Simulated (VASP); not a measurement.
Computed with PBE GGA, VASP's PBE PAW potentials (set 64) (plane waves; VASP).

A VASP calculation is set up with these files.

### POSCAR
```
KCl
3.2398640
  0.0000000000   0.9999999307   0.9999999307
  0.9852216066   0.0000000000   0.9999999307
  0.9852216066   0.9999999307   0.0000000000
K Cl
1 1
Cartesian
  0.0000000000   0.0000000000   0.0000000000
  0.9852216066   0.9999999307   0.9999999307
```

KPOINTS:
```
K-points
0
G
 8 8 8
0 0 0
```

### INCAR
```
EDIFF=1E-7   # SCF stop (eV)
GGA=PE   # PBE
ISIF=2   # forces and stress, cell fixed
LASPH=.TRUE.   # aspherical one-centre terms
LREAL=.FALSE.
ENCUT=480
ALGO=Normal   # blocked Davidson
SIGMA=0.05   # width (eV)
SYSTEM=KCl
LWAVE=.FALSE.
NELM=100   # most electronic steps
LCHARG=.FALSE.
ISMEAR=0   # Gaussian
PREC=Accurate
```

POTCAR, in this order: K_sv Cl (PBE.64 set). Program: vasp_std.

The resulting files:

OSZICAR:
```
       N       E                     dE             d eps       ncg     rms          rms(c)
DAV:   1     0.998984721125E+02    0.99898E+02   -0.69253E+03  1416   0.111E+03
DAV:   2    -0.764828446570E+00   -0.10066E+03   -0.94246E+02  1840   0.269E+02
DAV:   3    -0.689548794890E+01   -0.61307E+01   -0.60973E+01  1808   0.623E+01
DAV:   4    -0.712053775811E+01   -0.22505E+00   -0.22482E+00  2476   0.105E+01
DAV:   5    -0.712179777361E+01   -0.12600E-02   -0.12600E-02  1832   0.771E-01    0.306E+00
DAV:   6    -0.681023506548E+01    0.31156E+00   -0.57769E-01  1696   0.405E+00    0.250E+00
DAV:   7    -0.679254413573E+01    0.17691E-01   -0.13728E-01  1792   0.221E+00    0.147E+00
DAV:   8    -0.680574983246E+01   -0.13206E-01   -0.21818E-02  1932   0.124E+00    0.184E-01
DAV:   9    -0.680677471232E+01   -0.10249E-02   -0.17214E-03  1856   0.283E-01    0.106E-01
DAV:  10    -0.680746368565E+01   -0.68897E-03   -0.68014E-04  1632   0.211E-01    0.131E-02
DAV:  11    -0.680747782002E+01   -0.14134E-04   -0.24992E-05  2016   0.361E-02    0.701E-03
DAV:  12    -0.680748167261E+01   -0.38526E-05   -0.64469E-06  1728   0.186E-02    0.294E-03
DAV:  13    -0.680748189360E+01   -0.22099E-06   -0.81548E-07  1848   0.732E-03    0.638E-04
DAV:  14    -0.680748199953E+01   -0.10594E-06   -0.85915E-08  1592   0.241E-03    0.119E-04
DAV:  15    -0.680748202341E+01   -0.23874E-07   -0.37235E-09  1328   0.521E-04
   1 F= -.68074820E+01 E0= -.68074820E+01  d E =-.796085E-18
```

**OUTCAR**
```
------------------------ aborting loop because EDIFF is reached ----------------------------------------
  FORCE on cell =-STRESS in cart. coord.  units (eV):
  Direction    XX          YY          ZZ          XY          YZ          ZX
  --------------------------------------------------------------------------------------
  Total       -0.0851664     -0.2480146     -0.2480146      0.0000000      0.0000000      0.0000000
  in kB       -2.0362667     -5.9298492     -5.9298492      0.0000000      0.0000000      0.0000000
  external PRESSURE =      -4.6319884 kB  Pullay stress =       0.0000000 kB
  volume of cell :       67.01
      direct lattice vectors                 reciprocal lattice vectors
     0.000000000  3.239863775  3.239863775    -0.156642388  0.154327476  0.154327476
     3.191984015  0.000000000  3.239863775     0.156642388 -0.154327476  0.154327476
     3.191984015  3.239863775  0.000000000     0.156642388  0.154327476 -0.154327476
  FREE ENERGIE OF THE ION-ELECTRON SYSTEM (eV)
  ---------------------------------------------------
  free  energy   TOTEN  =        -6.8074820234 eV

  energy  without entropy=       -6.8074820234  energy(sigma->0) =       -6.80748202
```
(Selected blocks of OUTCAR.)

File OUTCAR:
```
 val. band max:       -2.1119218333   @ k =   0.0000   0.0000   0.0000

 cond. band min:       2.8285963252   @ k =   0.0000   0.0000   0.0000


 Fermi energy:        -1.8275789849

 k-point     1 :       0.0000    0.0000    0.0000
  band No.  band energies     occupation
      1     -29.4974      2.00000
      2     -14.1574      2.00000
      3     -12.9571      2.00000
      4     -12.9571      2.00000
      5     -12.9546      2.00000
      6      -2.1171      2.00000
      7      -2.1171      2.00000
      8      -2.1119      2.00000
      9       2.8286      0.00000
     10       6.1853      0.00000
     11       6.1853      0.00000
     12       6.2723      0.00000

 k-point     2 :       0.1250    0.0000    0.0000
  band No.  band energies     occupation
      1     -29.4964      2.00000
      2     -14.1845      2.00000
      3     -12.9585      2.00000
      4     -12.9565      2.00000
      5     -12.9226      2.00000
      6      -2.2829      2.00000
      7      -2.1587      2.00000
      8      -2.1559      2.00000
      9       3.1775      0.00000
     10       6.0880      0.00000
     11       6.3685      0.00000
     12       6.4260      0.00000

 k-point     3 :       0.2500    0.0000    0.0000
  band No.  band energies     occupation
      1     -29.4938      2.00000
      2     -14.2448      2.00000
      3     -12.9619      2.00000
      4     -12.9587      2.00000
      5     -12.8468      2.00000
      6      -2.6346      2.00000
      7      -2.2560      2.00000
      8      -2.2548      2.00000
      9       4.0202      0.00000
     10       5.9564      0.00000
     11       6.8878      0.00000
     12       6.9338      0.00000

 k-point     4 :       0.3750    0.0000    0.0000
  band No.  band energies     occupation
      1     -29.4913      2.00000
      2     -14.2992      2.00000
      3     -12.9652      2.00000
      4     -12.9609      2.00000
      5     -12.7766      2.00000
      6      -2.9356      2.00000
...
```

The compound is KCl in the rock salt structure. This cell was strained or had an atom moved on purpose.
